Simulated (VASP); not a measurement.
OSZICAR of a VASP run on CuF (relaxed from the CsCl type structure, space group Pm-3m):

**OSZICAR**
```
       N       E                     dE             d eps       ncg     rms          rms(c)
DAV:   1     0.134098832440E+03    0.13410E+03   -0.10992E+04  3308   0.261E+03
DAV:   2     0.153781750686E+01   -0.13256E+03   -0.12103E+03  3241   0.389E+02
DAV:   3    -0.823844630736E+01   -0.97763E+01   -0.93966E+01  3636   0.116E+02
DAV:   4    -0.837528171330E+01   -0.13684E+00   -0.13659E+00  3627   0.132E+01
DAV:   5    -0.837713394591E+01   -0.18522E-02   -0.18521E-02  4067   0.151E+00    0.600E+00
DAV:   6    -0.808259911146E+01    0.29453E+00   -0.57275E+00  4020   0.660E+01    0.510E+00
DAV:   7    -0.761450108277E+01    0.46810E+00   -0.14399E+00  3626   0.452E+01    0.108E+00
DAV:   8    -0.761300429034E+01    0.14968E-02   -0.13814E-01  4118   0.488E+00    0.380E-01
DAV:   9    -0.760812262772E+01    0.48817E-02   -0.46394E-03  5067   0.220E+00    0.117E-01
DAV:  10    -0.760802508258E+01    0.97545E-04   -0.74349E-04  4122   0.359E-01    0.750E-02
DAV:  11    -0.760801086299E+01    0.14220E-04   -0.48665E-04  4587   0.604E-01    0.456E-02
DAV:  12    -0.760798199386E+01    0.28869E-04   -0.67029E-05  4519   0.225E-01    0.638E-03
DAV:  13    -0.760798198306E+01    0.10805E-07   -0.73325E-06  3575   0.296E-02
   1 F= -.64283672E+01 E0= -.64289233E+01  d E =-.642837E+01
```

Q: Which electronic solver shows in the log?

A: It is blocked Davidson (ALGO = Normal, or the opening steps of other solvers). The INCAR had ALGO = Normal.

Q: Can the final energy be trusted as converged?

A: Self-consistency was reached. It stopped with EDIFF = 1E-6, NELM = 100, NSW = 40 and EDIFFG = -0.02 after 1 ionic step (PBEsol GGA, plane waves, VASP's PBE PAW potentials (set 64)).

The structure was generated: CuF was put into the CsCl type type (Pm-3m), which need not be its known phase. This run is itself a relaxation under an external pressure of 10 GPa (PSTRESS = 100), so F and E0 in the log's last line include the pV term and lie above the energy of the last DAV step.
